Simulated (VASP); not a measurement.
```yaml
crystal:
  lattice:
    - [8.60250, 0.00000, 0.00000]
    - [0.00000, 4.71566, 2.62619]
    - [0.00000, -4.71566, 2.62619]
  atoms:
    - { symbol: Ga, position: [0.55254, 0.71072, 0.36478] }
    - { symbol: Ga, position: [0.44746, 0.36478, 0.71072] }
    - { symbol: Ga, position: [0.94746, 0.71072, 0.36478] }
    - { symbol: Ga, position: [0.05254, 0.36478, 0.71072] }
    - { symbol: Pb, position: [0.75000, 0.02682, 0.97315] }
    - { symbol: Pb, position: [0.25000, 0.97315, 0.02682] }
    - { symbol: O, position: [0.75000, 0.87090, 0.48900] }
    - { symbol: O, position: [0.25000, 0.48900, 0.87090] }
    - { symbol: O, position: [0.50000, 0.67601, 0.67601] }
    - { symbol: O, position: [0.00000, 0.67601, 0.67601] }
    - { symbol: O, position: [0.56079, 0.37131, 0.00554] }
    - { symbol: O, position: [0.43921, 0.00554, 0.37131] }
    - { symbol: O, position: [0.93921, 0.37131, 0.00554] }
    - { symbol: O, position: [0.06079, 0.00554, 0.37131] }
```

The numbers are results of r2SCAN meta-GGA, VASP's PBE PAW potentials (set 64) (plane waves; VASP 6.6.1), not measurements. Numerical set-up: LREAL = Auto, 520 eV cut-off, 3×6×6 Γ-centred mesh, tetrahedra with Blöchl corrections, potentials Ga_d Pb_d O.

Task: The job: Ga2PbO4 (space group Ama2), 14 atoms, r2SCAN, static run, 520 eV, 3×6×6 Γ-centred mesh, then the bands along 11 high-symmetry lines with 5 k-points each. Roughly how much core time does it take on a busy server core?

Result: About 50 core-minutes (one run on a shared machine, a rough figure). It had 26 irreducible k-points on the mesh, besides those on the band lines, 76 bands, up to 5788 plane waves and 25 electronic steps.

The structure comes from a computed database's Ga2PbO4 entry (Ama2); how it stands against other phases isn't given here. It was relaxed first.
